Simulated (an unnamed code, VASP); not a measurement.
# WS2 (2H-WS2 bilayer, 2H (AA')) in two plane-wave programs

One calculation is typed for both programs; each brings its own data sets. How far apart do they land? Of the first pair: The structure shown is the start of the unnamed-code relaxation below; VASP solves that cell, so the two are compared at the walk's first step.

Method: plane waves, with VASP 6.6.1 beside it; PBE with D3(BJ), in the unnamed code.

## Step 1: Starting point

The cell holds 6 atoms: 4 S and 2 W. Cell: a = 3.180 Å, b = 3.180 Å, c = 50.951 Å, α = 90.0°, β = 90.0°, γ = 120.0°. Vacuum lies along c.

Coordinates:

```cif
data_structure
_symmetry_space_group_name_H-M 'P 1'
_symmetry_Int_Tables_number 1
_cell_length_a 3.1800
_cell_length_b 3.1800
_cell_length_c 50.9512
_cell_angle_alpha 90.000
_cell_angle_beta 90.000
_cell_angle_gamma 120.000
_cell_volume 446.21
loop_
_atom_site_label
_atom_site_type_symbol
_atom_site_fract_x
_atom_site_fract_y
_atom_site_fract_z
_atom_site_occupancy
S1 S 0.33333 0.66667 0.40235 1
S2 S 0.33333 0.66667 0.47056 1
S3 S 0.00000 0.00000 0.52944 1
S4 S 0.00000 0.00000 0.59765 1
W5 W 0.00000 0.00000 0.43645 1
W6 W 0.33333 0.66667 0.56355 1
```

## Step 2: unnamed code: relaxation, PBE with D3(BJ)

The unnamed code runs on its default PAW (the set named soft_2) files.

The two programs are compared at the cell with which this relaxation starts, whose forces are those of its first step.

File input.yaml:

```yaml
crystal:
  lattice:
    - [3.18, 0.0, 0.0]
    - [-1.59, 2.753960784, 0.0]
    - [0.0, 0.0, 50.9512404664]
  atoms:
    - { symbol: S, position: [0.3333333333, 0.6666666667, 0.4023454544] }
    - { symbol: W, position: [0.0, 0.0, 0.4364527716] }
    - { symbol: S, position: [0.3333333333, 0.6666666667, 0.4705600887] }
    - { symbol: S, position: [0.0, 0.0, 0.5294399113] }
    - { symbol: W, position: [0.3333333333, 0.6666666667, 0.5635472284] }
    - { symbol: S, position: [0.0, 0.0, 0.5976545456] }
  periodic: [true, true, false]
kpoints:
  mp_grid: { grid: [12, 12, 1] }
hamiltonian:
  xc: pbe
  dispersion: d3bj
scf:
  occupations: { method: fermi_dirac, width: 0.05 }
  convergence: { dr2_threshold: 1.0e-09 }
relax:
  f_tol: 0.004
  max_steps: 90
  cell: {}
output:
  write_potential: true
  write_density: true
  volumetric_format: npy
```

Run with:

```sh
$ dft run input.yaml --threads 2 --pin off --max-ram 4096MiB --backend cpu --events-out ev --progress --plain --runs-dir out
```

Numbers of over 12 decimals in the logs are rounded to 6 here.

What it wrote:

```text
Warning: relax.cell: scf.convergence.dr2_threshold = 1e-9 eV is looser than the 1.50734076334e-10 eV advised for a relaxation that steers and ends on the stress (1e-10 eV for each atom of the cell: 6, times the square of relax.cell.stress_2d_tol = 0.05 N/m over 20.0 Å (the atoms' height at the walk's start and 5 Å past either face), 2.506e-2 GPa, over a crystal's default 0.05). What an SCF threshold leaves in a stress goes as its square root, and in the free energy as the threshold itself, and one threshold admits the most on a small cell: [figures from the program's tests cut] Set scf.convergence.dr2_threshold to 1.50734076334e-10 eV or tighter. [rest of the remark cut]
Engine: dft, x86_64-unknown-linux-gnu
Pseudopotentials: kind: paw
Pseudopotential: S, paw, valence charge 6, recommended cutoff 420 eV (normal), S.paw
Pseudopotential: W, paw, valence charge 14, recommended cutoff 420 eV (normal), W.paw
Functional definition: PBE
  parameter kappa = 0.804
  parameter beta = 0.066725
  exchange = pbe_x(kappa = kappa, mu = beta*pi^2/3)
  correlation = pbe_c(beta = beta)
Crystal: 6 atoms, lattice volume = 446.210 Å³
Basis set: ecut = 420 eV, 8763 PW (Γ), exchange–correlation on 48×48×720 points (8 copies of the dense FFT grid, shifted against one another)
Bands: 32, of which v1, the nominal top of the filled ones, is band 26 counted from 1 (25 counted from 0)
Symmetry: 12 space group operations
Space group: P-3m1 (ITA 164), of the structure as read, at distance tolerance 7.6e-5 Å
k-points: 19 of 144
Non-local potential: S, projectors of the file, l = 0: 2, l = 1: 2, l = 2: 2
Non-local potential: W, projectors of the file, l = 0: 3, l = 1: 2, l = 2: 2, l = 3: 1
PAW form: soft (Blöchl's): semilocal exchange-correlation on the pseudo side does not see the compensation charge
PAW one-centre angular grid: S, 110 points (default); XC on 64 Gauss nodes
PAW one-centre angular grid: W, 590 points (default); XC on 64 Gauss nodes
Initial density: superposition of atomic densities (neutral atoms: chi_scale 0, normalization atom), corrected by the library's trained network
Initial wavefunctions: pseudopotential atomic-orbital guess
Functional: x = pbe(κ = 0.804, μ = 0.219515), c = pbe(β = 0.066725)
SCF iter   1: F=—  HF=-24383.987682 eV  |F-HF|=—  |Δ(HF+E_count)|=         —  Δρ=2.69e-3  dr2=7.74e-2  ethr=1.77e-3  ⟨swp⟩=12.7  Hψ=4375  notcnv=0
preconditioner: auto → Resta (q_TF=auto, 1.907 Å⁻¹)  ε∞=2.9  [insulator: Δε(μ)=1.178 eV  Ē_g=7.694 eV  σ=0.050 eV  W_gap=1.00  n_scr=30 (ndim 8)  ℏωp=10.5 eV  f_vac=0.730  D(μ)=0.00/eV (n_scr^D=0)  ε∞_Penn≈2.9  vacuum switching on, ρ_ref=4.3e-3 e/Å³]
SCF iter   2: F=—  HF=-24384.006772 eV  |F-HF|=—  |Δ(HF+E_count)|=   1.91e-2  Δρ=2.27e-3  dr2=1.68e-1  ethr=1.49e-4  ⟨swp⟩=4.4  Hψ=1566  notcnv=0  defer=17
SCF iter   3: F=—  HF=-24383.995879 eV  |F-HF|=—  |Δ(HF+E_count)|=   1.09e-2  Δρ=1.11e-3  dr2=4.33e-3  ethr=1.49e-4  ⟨swp⟩=3.2  Hψ=1042  notcnv=0  defer=15
SCF iter   4: F=—  HF=-24383.999143 eV  |F-HF|=—  |Δ(HF+E_count)|=   3.26e-3  Δρ=2.90e-4  dr2=1.04e-3  ethr=8.33e-6  ⟨swp⟩=3.4  Hψ=1347  notcnv=0  defer=15
SCF iter   5: F=—  HF=-24383.999051 eV  |F-HF|=—  |Δ(HF+E_count)|=   9.18e-5  Δρ=8.22e-5  dr2=8.25e-5  ethr=2.00e-6  ⟨swp⟩=2.8  Hψ=1007  notcnv=0  defer=15
SCF iter   6: F=—  HF=-24383.999014 eV  |F-HF|=—  |Δ(HF+E_count)|=   3.70e-5  Δρ=3.21e-5  dr2=4.69e-6  ethr=1.59e-7  ⟨swp⟩=3.3  Hψ=1295  notcnv=0  defer=15
SCF iter   7: F=—  HF=-24383.998888 eV  |F-HF|=—  |Δ(HF+E_count)|=   1.26e-4  Δρ=7.88e-6  dr2=5.25e-7  ethr=9.03e-9  ⟨swp⟩=3.3  Hψ=1379  notcnv=0  defer=15
SCF iter   8: F=—  HF=-24383.998888 eV  |F-HF|=—  |Δ(HF+E_count)|=   2.58e-7  Δρ=2.64e-6  dr2=5.81e-8  ethr=1.01e-9  ⟨swp⟩=2.9  Hψ=1173  notcnv=0  defer=15
SCF iter   9: F=—  HF=-24383.998888 eV  |F-HF|=—  |Δ(HF+E_count)|=   1.98e-9  Δρ=5.00e-7  dr2=1.19e-9  ethr=1.12e-10  ⟨swp⟩=3.6  Hψ=1384  notcnv=0  defer=15
SCF iter  10: F=-24383.998888 eV  HF=-24383.998888 eV  |F-HF|=8.84e-10  |Δ(HF+E_count)|=   4.82e-9  Δρ=1.14e-7  dr2=8.00e-11  ethr=1.92e-12  ⟨swp⟩=12.8  Hψ=5346  notcnv=0
SCF 1 converged in 10 iterations: F = -24383.998888 eV  dr2 = 8.00e-11
  greatest PAW one-centre occupation: 1.000 electrons in one spin orbital (limit 2), on the W atom at site 4 (counted from 0), in its partial waves of l = 0
[...]
SCF iter   5: F=—  HF=-24385.004446 eV  |F-HF|=—  |Δ(HF+E_count)|=   7.83e-5  Δρ=1.01e-5  dr2=2.43e-6  ethr=4.87e-8  ⟨swp⟩=3.4  Hψ=1342  notcnv=0
SCF iter   6: F=—  HF=-24385.004315 eV  |F-HF|=—  |Δ(HF+E_count)|=   1.31e-4  Δρ=3.38e-6  dr2=3.09e-7  ethr=4.68e-9  ⟨swp⟩=2.9  Hψ=1162  notcnv=0
SCF iter   7: F=—  HF=-24385.004315 eV  |F-HF|=—  |Δ(HF+E_count)|=   1.80e-8  Δρ=1.95e-6  dr2=5.69e-8  ethr=5.95e-10  ⟨swp⟩=3.2  Hψ=1170  notcnv=0
SCF iter   8: F=—  HF=-24385.004315 eV  |F-HF|=—  |Δ(HF+E_count)|=   6.30e-9  Δρ=4.86e-7  dr2=1.31e-9  ethr=1.09e-10  ⟨swp⟩=3.2  Hψ=1193  notcnv=0
SCF iter   9: F=-24385.004315 eV  HF=-24385.004315 eV  |F-HF|=3.38e-10  |Δ(HF+E_count)|=  7.35e-10  Δρ=1.54e-7  dr2=9.99e-11  ethr=1.92e-12  ⟨swp⟩=13.6  Hψ=5589  notcnv=0
SCF 6 converged in 9 iterations: F = -24385.004315 eV  dr2 = 9.99e-11
relax step   6: F+E_penalty+E_count = -24385.00431506 eV  Δ(F+E_penalty+E_count) = -8.090e-5 eV  max|allowed force component| = 1.232e-3 eV/Å  Δτ_max = 0.0104 Å  P = -0.000 N/m  Ω = 439.722 Å³  energy of the carried Pulay correction = +2.365e-4 eV  fix = [c, alpha, beta]  reactions: c -0.000 N/m  (9 SCF iters, accepted)
Initial wavefunctions: pseudopotential atomic-orbital guess (no wavefunctions were taken with the density)
iter 1 solved again at ethr=1.22e-7 eV; its pass at ethr=3.10e-3 eV (dr2=6.35e-5 eV) is discarded
SCF iter   1: F=—  HF=-24385.004265 eV  |F-HF|=—  |Δ(HF+E_count)|=         —  Δρ=1.20e-5  dr2=9.14e-8  ethr=1.22e-7  ⟨swp⟩=7.3  Hψ=8110  notcnv=0
preconditioner: auto → Resta (q_TF=auto, 1.911 Å⁻¹)  ε∞=2.6  [insulator: Δε(μ)=1.352 eV  Ē_g=8.428 eV  σ=0.050 eV  W_gap=1.00  n_scr=30 (ndim 8)  ℏωp=10.6 eV  f_vac=0.745  D(μ)=0.00/eV (n_scr^D=0)  ε∞_Penn≈2.6  vacuum switching on, ρ_ref=5.2e-3 e/Å³]
SCF iter   2: F=—  HF=-24385.004048 eV  |F-HF|=—  |Δ(HF+E_count)|=   2.17e-4  Δρ=6.10e-6  dr2=2.49e-8  ethr=1.76e-10  ⟨swp⟩=5.2  Hψ=2109  notcnv=0
SCF iter   3: F=—  HF=-24385.004048 eV  |F-HF|=—  |Δ(HF+E_count)|=   1.66e-8  Δρ=1.44e-6  dr2=2.90e-8  ethr=4.78e-11  ⟨swp⟩=3.1  Hψ=1275  notcnv=0
SCF iter   4: F=-24385.004048 eV  HF=-24385.004048 eV  |F-HF|=9.46e-11  |Δ(HF+E_count)|=   4.26e-9  Δρ=3.60e-7  dr2=4.07e-10  ethr=1.92e-12  ⟨swp⟩=16.4  Hψ=6783  notcnv=0
SCF 7 converged in 4 iterations: F = -24385.004048 eV  dr2 = 4.07e-10
relax step   7: F+E_penalty+E_count = -24385.00404822 eV  Δ(F+E_penalty+E_count) = +2.668e-4 eV  max|allowed force component| = 1.235e-3 eV/Å  Δτ_max = 0.0000 Å  P = +0.004 N/m  Ω = 439.722 Å³  fix = [c, alpha, beta]  reactions: c +0.000 N/m  stress off target by 4.05e-3 N/m on what of the cell is left free  SCF on the basis re-selected at this cell (its energy is not comparable with the rows above)  (4 SCF iters)
basis re-selected at this cell: Δ(F+E_penalty+E_count) = +2.668e-4 eV, ΔP = +0.004 N/m vs the last step (what re-selecting the basis moved, of the pressure what is left beyond the Pulay correction that the steps carried, after the strain that the cell walked since its last selection, with what the two solves' SCF thresholds leave and, on support functions, any second-order correction that the steps lacked; it is no m [...]
WARN: The output density's exchange-correlation potential varies sharply where the density is thin. Do not read a vacuum level from v_tot or v_xc, or from such a field of the output density. On a cell that repeats whose density bears no net charge and no dipole along the vacuum's axis use v_es (v_loc + v_h of the components); under efield.dipole_correction with no amplitude use v_es + v_field, which holds any externa [...]
SCF converged after 4 iterations
Free energy (F): -24385.004048 eV
Harris-Foulkes:  -24385.004048 eV  (|F-HF|=9.46e-11)
Internal energy: -24385.004048 eV  (E = F + TS)
E sigma→0 (E₀):  -24385.004048 eV
Entropy (-TS):   -0.000000 eV (-0.000 meV/atom)
Fermi energy:    -4.633429 eV
--- Per-component energies (eV) ---
  E_band       = -1244.906683
  E_kinetic    = 1333.567853
  E_local      = -257659.489894  (includes V_loc(G=0)·N_el)
  E_nonlocal   = 114.698937
  E_hartree    = 128033.573352
  E_xc         = -924.722781
  E_vxc        = -830.610962  (∫ρ·V_xc dr)
  E_paw        = -19526.293198  (= ΣΔE_a)
  E_vpaw       = -270.222181  (= ΣTr[D̂ρ^β])
  E_aug_tail   = -0.000124  (compensation charges beyond the density's cutoff)
  E_ewald      = 124245.878752
  E_disp       = -2.216945  (pairwise vdW)
  E_smearing   = -0.000000  (= −TS)
  E_closure    = -0.000000  (closes the sum)
  Σ components = -24385.004048   (vs F -24385.004048, Δ=0.00e0)
--- Forces (eV/Å), atoms counted from 1 ---
  atom   1  S      0.00000000     0.00000000     0.00076473
  atom   2  W     -0.00000000    -0.00000000    -0.00123538
  atom   3  S     -0.00000000     0.00000000    -0.00086736
  atom   4  S      0.00000000    -0.00000000     0.00086736
  atom   5  W      0.00000000     0.00000000     0.00123538
  atom   6  S      0.00000000    -0.00000000    -0.00076473
  max |Σ_I F_I| component: 2.31e-18 eV/Å
--- 2D stress c σ (N/m, compression-positive) ---
        0.004047       0.000000       0.000000
       -0.000000       0.004047       0.000000
        0.000000       0.000000       0.000000
  P = ½ c Tr σ = 0.0040 N/m
--- Band table (eV; the first three rows and the last of 19) ---
  k-point 0: bands = [... 22 lower, -7.2438, -7.2438, -6.0169, -5.2665, -2.7690, -2.7690, -2.7510, -2.7510, ... 2 higher]
  k-point 1: bands = [... 22 lower, -7.2022, -6.8949, -6.0353, -5.4341, -2.8997, -2.8674, -2.8543, -2.7982, ... 2 higher]
  k-point 2: bands = [... 22 lower, -7.2872, -6.8877, -6.1928, -5.9503, -3.4203, -3.1255, -3.0249, -2.8826, ... 2 higher]
  k-point 18: bands = [... 22 lower, -8.0861, -8.0861, -5.7604, -5.6400, -3.7605, -3.7605, -2.7685, -2.0923, ... 2 higher]
  the weakly bound empty levels are not read free of the cell's end (no_gap_told)
--- Relaxed structure (6 steps of the walk, 5 accepted, 1 SCFs on fresh bases) ---
  F+E_penalty+E_count = -24385.00404822 eV   max|allowed force component| = 1.235e-3 eV/Å   (the final SCF, on the basis selected at the relaxed cell)
  cell:  # Å, volume = 439.7218 Å³
    - [3.156794, 0, 0]
    - [-1.578397, 2.733864, 0]
    - [0, 0, 50.9512404664]
  atoms:
    - { symbol: S, position: [0.333333, 0.666667, 0.409380] }
    - { symbol: W, position: [1.1546305745930005e-17, -5.0885221963063393e-17, 0.440322] }
    - { symbol: S, position: [0.333333, 0.666667, 0.471227] }
    - { symbol: S, position: [8.856695411076195e-18, -5.088522196306341e-17, 0.528773] }
    - { symbol: W, position: [0.333333, 0.666667, 0.559678] }
    - { symbol: S, position: [5.080479360999877e-18, -5.088522196306341e-17, 0.590620] }
```

It took 3.6 min on 2 threads of Intel Xeon at 2.50GHz (Skylake/Cascade Lake), shared host; peak memory 0.79 GiB.

The column dr2 measures how far the density is from self-consistency, as an energy; F and HF (Harris–Foulkes) agree once it is small.

(Continued in part 2 of 2.)

[Lines on the potential files, build, host, timing and source positions are cut from VASP's logs without a mark.]

[Logs are printed without paths, hosts, clocks, repeated set-up lines and the standing remarks that a program may print on its own settings, such as how far it seeks lower states.]

[Hosts, paths, dates, database ids (printed as entryN), source tags and the programs' standing remarks are cut or masked in the printed files.]

[VASP runs that did not converge can be left out without a line of their own.]
